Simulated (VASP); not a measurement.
# LaP (Pm-3m) in VASP: further runs

The runs below take LaP through single point, with PBEsol.

All numbers are computed with VASP 6.6.1; they aren't measurements. Logs are shortened: lines on timing, memory, paths and dates and some standing lists are left out, and cuts for length are marked.

### 1 The cell of the first run

The structure is cubic, space group Pm-3m (No. 221). Conventional cell: a = 3.637 Å, b = 3.637 Å, c = 3.637 Å, α = 90.00°, β = 90.00°, γ = 90.00°. La (site symmetry m-3m) has 8 P at 3.15 Å and 6 La at 3.64 Å within 4.1 Å. Within 4.1 Å of P (site symmetry m-3m) lie 8 La at 3.15 Å and 6 P at 3.64 Å.

### 2 Single point, PBEsol

Contents of INCAR:

```
SYSTEM = LaP
PREC     = Accurate       ! precision mode
ENCUT    = 500            ! plane-wave cutoff, eV
EDIFF    = 1E-6           ! SCF threshold, eV
ISMEAR   = 0              ! smearing method
SIGMA    = 0.1            ! smearing width, eV
LREAL    = .False.        ! projectors in reciprocal space
LASPH    = .True.         ! aspherical terms in the spheres
NELM     = 200            ! most SCF steps
ALGO     = Normal         ! electronic algorithm
ISIF     = 2              ! what is computed and relaxed
LWAVE    = .False.        ! write WAVECAR
LCHARG   = .False.        ! write CHGCAR
GGA      = PS             ! functional
NBANDS   = 15             ! bands
GGA_COMPAT= .False.      
LMAXMIX  = 6              ! l up to which the mixer works
```

Contents of KPOINTS:

```
Automatic mesh
0
Gamma
  6 6 6
  0 0 0
```

Contents of POSCAR:

```
LaP
1.0
    3.6371784700      0.0000000000      0.0000000000
    0.0000000000      3.6371784700      0.0000000000
    0.0000000000      0.0000000000      3.6371784700
La P
1 1
Direct
    0.0000000000      0.0000000000      0.0000000000
    0.5000000000      0.5000000000      0.5000000000
```

Potentials or basis: VASP PAW PBE potentials, release 64 (La, P).

On the command line:

```console
$ cat potpaw_PBE.64/La/POTCAR potpaw_PBE.64/P/POTCAR > POTCAR
$ mpirun -np 1 vasp_std > vasp.out
```

OUTCAR:

```text
SYSTEM = LaP
   PREC = Accurate
   ENCUT = 500
   EDIFF = 1E-6
   ISMEAR = 0
   LREAL = .False.
   LASPH = .True.
   NELM = 200
   ISIF = 2
   GGA = PS

 ion  position               nearest neighbor table
   1  0.000  0.000  0.000-   2 3.15   2 3.15   2 3.15   2 3.15   2 3.15   2 3.15   2 3.15   2 3.15

   2  0.500  0.500  0.500-   1 3.15   1 3.15   1 3.15   1 3.15   1 3.15   1 3.15   1 3.15   1 3.15

  LATTYP: Found a simple cubic cell.
 ALAT       =     3.6371784700

  Lattice vectors:

 A1 = (   3.6371784700,   0.0000000000,   0.0000000000)
 A2 = (   0.0000000000,   3.6371784700,   0.0000000000)
 A3 = (   0.0000000000,   0.0000000000,   3.6371784700)

Analysis of symmetry for initial positions (statically):
=====================================================================
 Subroutine PRICEL returns:
 Original cell was already a primitive cell.

 Routine SETGRP: Setting up the symmetry group for a
 simple cubic supercell.

 Subroutine GETGRP returns: Found 48 space group operations
 (whereof 48 operations were pure point group operations)
 out of a pool of 48 trial point group operations.

The static configuration has the point symmetry O_h .

Analysis of symmetry for dynamics (positions and initial velocities):
=====================================================================
 Subroutine PRICEL returns:
 Original cell was already a primitive cell.

 Routine SETGRP: Setting up the symmetry group for a
 simple cubic supercell.

 Subroutine GETGRP returns: Found 48 space group operations
 (whereof 48 operations were pure point group operations)
 out of a pool of 48 trial point group operations.

The dynamic configuration has the point symmetry O_h .

 Subroutine INISYM returns: Found 48 space group operations
 (whereof 48 operations are pure point group operations),
 and found     1 'primitive' translations

----------------------------------------------------------------------------------------

                                     Primitive cell

  volume of cell :      48.1165

  direct lattice vectors                    reciprocal lattice vectors
     3.637178470  0.000000000  0.000000000     0.274938392  0.000000000  0.000000000
     0.000000000  3.637178470  0.000000000     0.000000000  0.274938392  0.000000000
     0.000000000  0.000000000  3.637178470     0.000000000  0.000000000  0.274938392

  length of vectors
     3.637178470  3.637178470  3.637178470     0.274938392  0.274938392  0.274938392

  position of ions in fractional coordinates (direct lattice)
     0.000000000  0.000000000  0.000000000
     0.500000000  0.500000000  0.500000000

  ion indices of the primitive-cell ions
   primitive index   ion index
                 1           1
                 2           2

----------------------------------------------------------------------------------------

 KPOINTS: Automatic mesh

Automatic generation of k-mesh.
 Grid dimensions read from file:
 generate k-points for:    6    6    6

 Generating k-lattice:

  Cartesian coordinates                     Fractional coordinates (reciprocal lattice)
     0.045823065  0.000000000  0.000000000     0.166666667  0.000000000  0.000000000
     0.000000000  0.045823065  0.000000000     0.000000000  0.166666667  0.000000000
     0.000000000  0.000000000  0.045823065     0.000000000  0.000000000  0.166666667

  Length of vectors
     0.045823065  0.045823065  0.045823065

  Shift w.r.t. Gamma in fractional coordinates (k-lattice)
     0.000000000  0.000000000  0.000000000

 Subroutine IBZKPT returns following result:
 ===========================================

 Found     20 irreducible k-points:

 Following reciprocal coordinates:
            Coordinates               Weight
  0.000000  0.000000  0.000000      1.000000
  0.166667  0.000000  0.000000      6.000000
  0.333333  0.000000  0.000000      6.000000
  0.500000  0.000000  0.000000      3.000000
  0.166667  0.166667  0.000000     12.000000
  0.333333  0.166667  0.000000     24.000000
[... 12 lines left out ...]
  0.500000  0.500000  0.333333      6.000000
  0.500000  0.500000  0.500000      1.000000
   k-points           NKPTS =     20   k-points in BZ     NKDIM =     20   number of bands    NBANDS=     15
   number of dos      NEDOS =    301   number of ions     NIONS =      2
   total plane-waves  NPLWV =  21952
   dimension x,y,z NGX =    28 NGY =   28 NGZ =   28
   dimension x,y,z NGXF=    56 NGYF=   56 NGZF=   56
   ions per type =               1   1
   NGX,Y,Z   is equivalent  to a cutoff of  12.80, 12.80, 12.80 a.u.
   NGXF,Y,Z  is equivalent  to a cutoff of  25.60, 25.60, 25.60 a.u.
 SYSTEM =  LaP
   PREC   = accura    normal or accurate (medium, high low for compatibility)
   ISTART =      0    job   : 0-new  1-cont  2-samecut
   ICHARG =      2    charge: 1-file 2-atom 10-const
   ISPIN  =      1    spin polarized calculation?
   LNONCOLLINEAR =      F non collinear calculations
   LSORBIT =      F    spin-orbit coupling
   LASPH  =      T    aspherical Exc in radial PAW
   ENCUT  =  500.0 eV  36.75 Ry    6.06 a.u.   6.63  6.63  6.63*2*pi/ulx,y,z
   NELM   =    200;   NELMIN=  2; NELMDL= -5     # of ELM steps
   EDIFF  = 0.1E-05   stopping-criterion for ELM
   LREAL  =      F    real-space projection
   EDIFFG = 0.1E-04   stopping-criterion for IOM
   NSW    =      0    number of steps for IOM
   IBRION =     -1    ionic relax: 0-MD 1-quasi-New 2-CG
   NFREE  =      0    steps in history (QN), initial steepest desc. (CG)
   ISIF   =      2    stress and relaxation
   ISYM   =      2    0-nonsym 1-usesym 2-fastsym
   POTIM  = 0.5000    time-step for ionic-motion
   TEBEG  =    0.0;   TEEND  =   0.0 temperature during run
   PSTRESS=    0.0 pullay stress
   NELECT =      16.0000    total number of electrons
   NUPDOWN=      -1.0000    fix difference up-down
   EMIN   =  10.00;   EMAX   =-10.00  energy-range for DOS
   EFERMI =   0.00;   METHOD = LEGACY
   ISMEAR =     0;   SIGMA  =   0.10  broadening in eV -4-tet -1-fermi 0-gaus
   EFERMI_NEDOS =   21; number of points for ismear=-14 and -15
   IALGO  =     38    algorithm
   IMIX   =      4    mixing-type and parameters
     AMIX     =   0.40;   BMIX     =  1.00
     AMIX_MAG =   1.60;   BMIX_MAG =  1.00
  volume/ion in A,a.u.               =      24.06       162.35
  Fermi-wavevector in a.u.,A,eV,Ry     =   1.134184  2.143297 17.502174  1.286374
  Thomas-Fermi vector in A             =   2.270888
   LORBIT       =      0    0 simple, 1 ext, 2 COOP (PROOUT), +10 PAW based schemes
   GGA     = PS    functional components
   LHFCALC =     F    Hartree Fock is set to
   AEXX    =    0.0000 exact exchange contribution
   IVDW    =     0    specifies the selected vdW correction
   LEPSILON=     F    determine dielectric tensor
   LRPA    =     F    only Hartree local field effects (RPA)
 non-spin polarized calculation
 Gauss-broadening in eV      SIGMA  =   0.10
  energy-cutoff  :      500.00
  volume of cell :       48.12
 maximum number of plane-waves:      1233
 NGX is ok and might be reduce to    28
   NGX = 13   NGY = 13   NGZ = 13

 number of electron      16.0000004 magnetization

 Free energy of the ion-electron system (eV)
  ---------------------------------------------------
  ext. energy  EPLUGINS =         0.00000000
  ---------------------------------------------------
  free energy    TOTEN  =       -13.54761241 eV

  energy without entropy =      -13.54054928  energy(sigma->0) =      -13.54408084

 E-fermi :   8.3482     XC(G=0): -10.5106

 val. band max:        8.3257194160   @ k =   0.1667   0.0000   0.0000
 cond. band min:       8.4487123139   @ k =   0.5000   0.5000   0.0000
 fundamental gap:      0.1229928979
 Fermi energy:         8.3481598768

 k-point     1 :       0.0000    0.0000    0.0000
  band No.  band energies     occupation
      1     -24.0963      2.00000
      2      -7.3840      2.00000
      3      -7.3840      2.00000
      4      -7.3840      2.00000
      5      -1.6893      2.00000
      6       7.5480      2.00000
      7       7.5480      2.00000
      8       8.6051      0.00028
      9       8.6051      0.00028
     10       8.6051      0.00028
     11      10.7973      0.00000
     12      10.7973      0.00000
     13      10.7973      0.00000
     14      11.1158      0.00000
     15      11.6738      0.00000

 k-point     2 :       0.1667    0.0000    0.0000
  band No.  band energies     occupation
      1     -24.0714      2.00000
      2      -7.7283      2.00000
      3      -7.3534      2.00000
      4      -7.3534      2.00000
      5      -1.3031      2.00000
      6       6.7642      2.00000
      7       7.7448      2.00000
      8       8.3257      1.24903
      9       8.3257      1.24903
     10       9.0416      0.00000
     11      10.6992      0.00000
     12      10.7871      0.00000
     13      10.7871      0.00000
     14      11.0654      0.00000
     15      11.4049      0.00000

 k-point     3 :       0.3333    0.0000    0.0000
  band No.  band energies     occupation
      1     -24.0209      2.00000
      2      -8.3255      2.00000
      3      -7.2912      2.00000
      4      -7.2912      2.00000
      5      -0.4963      2.00000
      6       5.1138      2.00000
      7       7.7754      2.00000
      8       7.7754      2.00000
      9       8.2521      1.82573
     10      10.3082      0.00000
     11      10.3893      0.00000
     12      10.7822      0.00000
     13      10.7822      0.00000
     14      10.9799      0.00000
     15      11.2425      0.00000
[... 271 lines left out ...]
 k-point    19 :       0.5000    0.5000    0.3333
  band No.  band energies     occupation
      1     -23.8326      2.00000
      2      -8.1339      2.00000
      3      -8.1339      2.00000
      4      -7.8676      2.00000
      5       0.0106      2.00000
      6       4.8602      2.00000
      7       4.8602      2.00000
      8       5.2999      2.00000
      9      10.6852      0.00000
     10      10.8048      0.00000
     11      10.8048      0.00000
     12      11.1340      0.00000
     13      11.1340      0.00000
     14      11.1692      0.00000
     15      11.2605      0.00000

 k-point    20 :       0.5000    0.5000    0.5000
  band No.  band energies     occupation
      1     -23.8096      2.00000
      2      -8.0839      2.00000
      3      -8.0839      2.00000
      4      -8.0839      2.00000
      5       0.3693      2.00000
      6       4.4468      2.00000
      7       4.4468      2.00000
      8       4.4468      2.00000
      9      10.8253      0.00000
     10      10.8253      0.00000
     11      10.8253      0.00000
     12      11.1543      0.00000
     13      11.1543      0.00000
     14      11.1543      0.00000
     15      11.2525      0.00000

------------------------ aborting loop because EDIFF is reached ----------------------------------------

  FORCE on cell =-STRESS in cart. coord.  units (eV):
  Direction    XX          YY          ZZ          XY          YZ          ZX
  --------------------------------------------------------------------------------------
  -------------------------------------------------------------------------------------
  Total       -0.9266780     -0.9266780     -0.9266780     -0.0000000     -0.0000000     -0.0000000
  in kB      -30.8564241    -30.8564241    -30.8564241     -0.0000000     -0.0000000     -0.0000000
  external PRESSURE =     -30.8564241 kB  Pullay stress =       0.0000000 kB

 VOLUME and BASIS-vectors are now :
 -----------------------------------------------------------------------------
  energy-cutoff  :      500.00
  volume of cell :       48.12
      direct lattice vectors                 reciprocal lattice vectors
     3.637178470  0.000000000  0.000000000     0.274938392  0.000000000  0.000000000
     0.000000000  3.637178470  0.000000000     0.000000000  0.274938392  0.000000000
     0.000000000  0.000000000  3.637178470     0.000000000  0.000000000  0.274938392

 POSITION                                       TOTAL-FORCE (eV/Angst)
 -----------------------------------------------------------------------------------
      0.00000      0.00000      0.00000         0.000000      0.000000      0.000000
      1.81859      1.81859      1.81859         0.000000      0.000000      0.000000
 -----------------------------------------------------------------------------------
    total drift:                               -0.000000      0.000000      0.000000

  FREE ENERGIE OF THE ION-ELECTRON SYSTEM (eV)
  ---------------------------------------------------
  free  energy   TOTEN  =       -13.5476124091 eV

  energy  without entropy=      -13.5405492755  energy(sigma->0) =      -13.54408084
```

Run time: 15 s. Hardware: 1 thread of Intel Xeon (Emerald Rapids), shared host; peak memory 0.17 GiB.

Results:

* Free energy: -13.5476 eV
* Pressure: -3.1 GPa
* Band gap on the k mesh: zero (bands 8 and 9 overlap by 0.35 eV)

Caveat: the cell stands under tension; semilocal functionals underestimate gaps, and a narrow one can read as zero; the PAW data sets were made with another functional, which shifts forces and pressure a little; spin-orbit coupling is left out, which moves the levels of the heavy elements.

### 3 Single point, PBEsol

This run uses another cell than the first one, of 17.27 Å³/atom.

Contents of INCAR:

```
SYSTEM = LaP
ALGO = Normal ; EDIFF = 1E-6
ENCUT = 500 ; GGA = PS
GGA_COMPAT = .FALSE. ; ISIF = 2
ISMEAR = 0 ; LASPH = .TRUE.
LCHARG = .FALSE. ; LMAXMIX = 6
LREAL = .FALSE. ; LWAVE = .FALSE.
NBANDS = 15 ; NELM = 200
PREC = Accurate ; SIGMA = 0.1
```

Contents of KPOINTS:

```
k-points
0
G
  12 12 12
  0 0 0
```

Contents of POSCAR:

```
LaP
1.0
    3.2567374554      0.0000000000      0.0000000000
    0.0000000000      3.2567374554      0.0000000000
    0.0000000000      0.0000000000      3.2567374554
La P
1 1
Direct
    0.0000000000      0.0000000000      0.0000000000
    0.5000000000      0.5000000000      0.5000000000
```

Potentials or basis: VASP PAW PBE potentials, release 64 (La, P).

On the command line:

```console
$ cat potpaw_PBE.64/La/POTCAR potpaw_PBE.64/P/POTCAR > POTCAR
$ mpirun -np 1 vasp_std > vasp.out
```

Wall time 26 s (1 thread of Intel Xeon 8481C, shared host); peak memory 0.18 GiB.

The run converged. Its results:

| Property | Result |
| --- | --- |
| Free energy | -12.4057 eV |
| Pressure | 40.0 GPa |
| Band gap on the k mesh | zero (bands 8 and 9 overlap by 1.58 eV) |

Levels at points of the mesh, in eV from the Fermi level:
```
           k point  band 6  band 7  band 8  band 9  band 10  band 11
(0.00, 0.00, 0.00)   -1.80   -1.80    0.84    0.84     0.84     3.49
(0.50, 0.00, 0.00)   -4.78   -1.27   -1.27   -0.05     1.67     3.37
(0.50, 0.50, 0.00)   -1.42   -1.42    0.21    0.39     2.54     2.54
(0.50, 0.50, 0.50)   -5.62   -5.62   -5.62    3.74     3.74     3.74
```

Caveat: the cell stands under pressure; the PAW data sets were made with another functional, which shifts forces and pressure a little; spin-orbit coupling is left out, which moves the levels of the heavy elements.

The gap in the log of VASP goes by the Fermi energy; the results here count the filled bands.